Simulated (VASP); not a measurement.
```yaml
crystal:
  lattice:
    - [1.90549, -3.30041, 0.00000]
    - [1.90549, 3.30041, 0.00000]
    - [0.00000, 0.00000, 6.37768]
  atoms:
    - { symbol: Zr, position: [0.00000, 0.00000, 0.00000] }
    - { symbol: Se, position: [0.33333, 0.66667, 0.24474] }
    - { symbol: Se, position: [0.66667, 0.33333, 0.75526] }
```

All values below come from r2SCAN meta-GGA with spin-orbit coupling, VASP's PBE PAW potentials (set 64) (plane waves; VASP). Settings: 400 eV cut-off, 6×6×3 Γ-centred mesh, Gaussian smearing of 0.050 eV, potentials Zr_sv Se.

**Question.** Give the energies of bands 17 to 30 at the high-symmetry points, in eV from the valence-band maximum.

**Answer.** 
```csv
band,Γ,M,K,A,L,H
17,-2.78,-2.77,-3.57,-2.75,-2.81,-3.48
18,-2.78,-2.77,-3.57,-2.75,-2.81,-3.48
19,-0.50,-2.61,-2.40,-2.05,-2.61,-2.40
20,-0.50,-2.61,-2.40,-2.05,-2.61,-2.40
21,-0.06,-2.16,-2.38,-0.41,-1.33,-2.17
22,-0.06,-2.16,-2.38,-0.41,-1.33,-2.17
23,0.00,-1.40,-1.90,-0.12,-1.04,-2.12
24,0.00,-1.40,-1.90,-0.12,-1.04,-2.12
25,1.26,0.78,1.96,1.24,0.60,2.01
26,1.26,0.78,1.96,1.24,0.60,2.01
27,1.27,2.75,2.74,1.25,2.74,2.43
28,1.27,2.75,2.74,1.25,2.74,2.43
29,1.83,3.12,2.85,2.23,3.11,2.52
30,1.83,3.12,2.85,2.23,3.11,2.52
```

The gap is indirect, 0.60 eV, from the valence maximum at Γ to the conduction minimum at L.

The compound is ZrSe2 in the 1T layered structure. It was relaxed first, which changed the volume by +6 %.
